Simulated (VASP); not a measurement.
```yaml
crystal:
  lattice:
    - [-1.65021, 1.63868, 1.62798]
    - [1.65021, -1.63868, 1.62798]
    - [1.65021, 1.63868, -1.62798]
  atoms:
    - { symbol: Nb, position: [0.00000, 0.00000, 0.00000] }
```

Method: PBE GGA, VASP's PBE PAW potentials (set 64) (plane waves; VASP). Numerical set-up: 400 eV cut-off, 14×14×14 Γ-centred mesh, first-order Methfessel-Paxton smearing of 0.10 eV, potentials Nb_sv.

**Question.** Give the stress tensor in GPa (positive for a compressed cell).

**Answer.** 
```
3.57  0.00  0.00
0.00  4.35  0.00
0.00  0.00  5.21
```
The pressure is its mean diagonal, 4.37 GPa.

The compound is Nb in the bcc structure. The cell was not relaxed at this level, and the lattice is strained from cubic to orthorhombic.
